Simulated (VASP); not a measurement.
Output of a VASP run:

**OUTCAR**
```
 ion  position               nearest neighbor table
   1  0.000  0.266  0.667-   3 2.88   2 2.90   2 3.51   2 3.53   3 3.53   3 3.53
   2  0.728  0.728  0.000-   3 2.90   1 2.90   3 3.51   1 3.51   1 3.53   3 3.53
   3  0.266  0.000  0.333-   1 2.88   2 2.90   2 3.51   2 3.53   1 3.53   1 3.53
  LATTYP: Found a hexagonal cell.
 ALAT       =     4.5343183815
 C/A-ratio  =     1.3136700548
 Subroutine PRICEL returns:
 Original cell was already a primitive cell.
 Subroutine GETGRP returns: Found  2 space group operations
The static configuration has the point symmetry C_2 .
The dynamic configuration has the point symmetry C_2 .
 Subroutine INISYM returns: Found  2 space group operations
 Subroutine IBZKPT returns following result:
 Found     47 irreducible k-points:

 Following reciprocal coordinates:
            Coordinates               Weight
  0.000000  0.000000  0.000000      1.000000
  0.166667  0.000000  0.000000      4.000000
 -0.166667  0.166667  0.000000      2.000000
  0.333333  0.000000  0.000000      4.000000
 -0.333333  0.333333  0.000000      2.000000
  0.500000  0.000000  0.000000      2.000000
  0.500000  0.500000  0.000000      1.000000
  0.166667  0.166667  0.000000      2.000000
 -0.166667  0.333333  0.000000      4.000000
  0.333333  0.166667  0.000000      4.000000
 -0.166667  0.500000  0.000000      4.000000
  0.500000  0.333333  0.000000      4.000000
  0.333333  0.333333  0.000000      2.000000
  0.000000  0.000000  0.250000      2.000000
  0.166667  0.000000  0.250000      4.000000
  0.000000  0.166667  0.250000      4.000000
 -0.166667  0.166667  0.250000      2.000000
  0.166667 -0.166667  0.250000      2.000000
  0.333333  0.000000  0.250000      4.000000
  0.000000  0.333333  0.250000      4.000000
 -0.333333  0.333333  0.250000      2.000000
  0.333333 -0.333333  0.250000      2.000000
  0.500000  0.000000  0.250000      4.000000
  0.500000  0.500000  0.250000      2.000000
  0.166667  0.166667  0.250000      4.000000
 -0.166667  0.333333  0.250000      4.000000
  0.166667 -0.333333  0.250000      4.000000
  0.333333  0.166667  0.250000      4.000000
 -0.166667  0.500000  0.250000      4.000000
  0.500000  0.333333  0.250000      4.000000
 -0.333333 -0.166667  0.250000      4.000000
  0.166667  0.500000  0.250000      4.000000
  0.500000 -0.333333  0.250000      4.000000
  0.333333  0.333333  0.250000      4.000000
  0.000000  0.000000  0.500000      1.000000
  0.166667  0.000000  0.500000      4.000000
 -0.166667  0.166667  0.500000      2.000000
  0.333333  0.000000  0.500000      4.000000
 -0.333333  0.333333  0.500000      2.000000
  0.500000  0.000000  0.500000      2.000000
   k-points           NKPTS =     47   k-points in BZ     NKDIM =     47   number of bands    NBANDS=     13
   number of dos      NEDOS =    301   number of ions     NIONS =      3
   total plane-waves  NPLWV =  49152
   dimension x,y,z NGX =    32 NGY =   32 NGZ =   48
   dimension x,y,z NGXF=    64 NGYF=   64 NGZF=   96
   ions per type =               3
   PREC   = accura    normal or accurate (medium, high low for compatibility)
   ISTART =      0    job   : 0-new  1-cont  2-samecut
   ICHARG =      2    charge: 1-file 2-atom 10-const
   ISPIN  =      1    spin polarized calculation?
   LNONCOLLINEAR =      F non collinear calculations
   LSORBIT =      F    spin-orbit coupling
   INIWAV =      1    electr: 0-lowe 1-rand  2-diag
   ENCUT  =  480.0 eV  35.28 Ry    5.94 a.u.   8.10  8.10 10.64*2*pi/ulx,y,z
   NELM   =    100;   NELMIN=  2; NELMDL= -5     # of ELM steps
   EDIFF  = 0.1E-06   stopping-criterion for ELM
   LREAL  =      F    real-space projection
   NLSPLINE    = F    spline interpolate recip. space projectors
   LMAXMIX     =    4 max onsite mixed and CHGCAR
   VOSKOWN=      0    Vosko Wilk Nusair interpolation
   EDIFFG = 0.1E-05   stopping-criterion for IOM
   NSW    =      0    number of steps for IOM
...
```

File OSZICAR:
```
       N       E                     dE             d eps       ncg     rms          rms(c)
DAV:   1     0.747246071034E+02    0.74725E+02   -0.61664E+03  1222   0.102E+03
DAV:   2    -0.413211753529E+01   -0.78857E+02   -0.75849E+02  1606   0.150E+02
DAV:   3    -0.934586025268E+01   -0.52137E+01   -0.51764E+01  1477   0.441E+01
DAV:   4    -0.944390900366E+01   -0.98049E-01   -0.97982E-01  1513   0.734E+00
DAV:   5    -0.944566885365E+01   -0.17598E-02   -0.17598E-02  1505   0.929E-01    0.114E+01
DAV:   6    -0.942917331522E+01    0.16496E-01   -0.20858E-02  1287   0.981E-01    0.724E+00
DAV:   7    -0.942700509486E+01    0.21682E-02   -0.44292E-02  1272   0.146E+00    0.333E-01
DAV:   8    -0.942624859123E+01    0.75650E-03   -0.80526E-03  1247   0.570E-01    0.142E-01
DAV:   9    -0.942629164697E+01   -0.43056E-04   -0.23001E-04  1613   0.116E-01    0.103E-01
DAV:  10    -0.942633223644E+01   -0.40589E-04   -0.57983E-05  1252   0.546E-02    0.165E-02
DAV:  11    -0.942632857147E+01    0.36650E-05   -0.15223E-05  1262   0.267E-02    0.726E-03
DAV:  12    -0.942632888448E+01   -0.31300E-06   -0.17089E-06  1432   0.857E-03    0.240E-03
DAV:  13    -0.942632909589E+01   -0.21141E-06   -0.54075E-07  1242   0.498E-03    0.292E-03
DAV:  14    -0.942632913352E+01   -0.37629E-07   -0.52881E-08   661   0.152E-03
   1 F= -.94263291E+01 E0= -.94263264E+01  d E =-.542462E-05
```

### OUTCAR
```
------------------------ aborting loop because EDIFF is reached ----------------------------------------
  FORCE on cell =-STRESS in cart. coord.  units (eV):
  Direction    XX          YY          ZZ          XY          YZ          ZX
  --------------------------------------------------------------------------------------
  Total       -0.1912573     -0.0676372     -0.1887428      0.0000000      0.0724804      0.0000000
  in kB       -2.8891870     -1.0217471     -2.8512024      0.0000000      1.0949094      0.0000000
  external PRESSURE =      -2.2540455 kB  Pullay stress =       0.0000000 kB
  volume of cell :      106.06
      direct lattice vectors                 reciprocal lattice vectors
     2.267159327 -3.926834828  0.000000000     0.220540301 -0.127329012  0.000000000
     2.267159327  3.926834828  0.000000000     0.220540301  0.127329012  0.000000000
     0.000000000  0.000000000  5.956598277     0.000000000  0.000000000  0.167881055
 POSITION                                       TOTAL-FORCE (eV/Angst)
 -----------------------------------------------------------------------------------
      0.60375      1.04573      3.97107        -0.029977     -0.001516      0.015200
      3.30181      0.00000      0.00000         0.059954      0.000000      0.000000
      0.60375     -1.04573      1.98553        -0.029977      0.001516     -0.015200
 -----------------------------------------------------------------------------------
    total drift:                               -0.000022      0.000000      0.000000
  FREE ENERGIE OF THE ION-ELECTRON SYSTEM (eV)
  ---------------------------------------------------
  free  energy   TOTEN  =        -9.4263291335 eV

  energy  without entropy=       -9.4263237089  energy(sigma->0) =       -9.42632642
```
(Selected blocks of OUTCAR.)

**POSCAR**
```
Te
1
    2.2671593274    -3.9268348283     0.0000000000
    2.2671593274     3.9268348283    -0.0000000000
   -0.0000000000     0.0000000000     5.9565982765
Te
3
Direct
  1.0000000000   0.2663042007   0.6666670000
  0.7281822918   0.7281822918   0.0000000000
  0.2663042007   1.0000000000   0.3333330000
```

### Question
Reconstruct the remaining input files.

### Answer
One answer among several that fit: the input of the run itself, PBE GGA, plane waves, VASP's PBE PAW potentials (set 64).

### INCAR
```
SYSTEM=Te
PREC=Accurate; ENCUT=480; LREAL=.False.
LASPH=.True.
EDIFF=1E-7; NELM=100; ALGO=Normal
LMAXMIX=4
ISMEAR=0; SIGMA=0.05
GGA=PE
ISIF=2
LWAVE=.False.; LCHARG=.False.
```

KPOINTS:
```
Automatic mesh
0
Gamma
6 6 4
0 0 0
```

POTCAR, in this order: Te (PBE.64 set). Program: vasp_std.

The compound is Te in the trig structure. This cell was strained or had an atom moved on purpose.
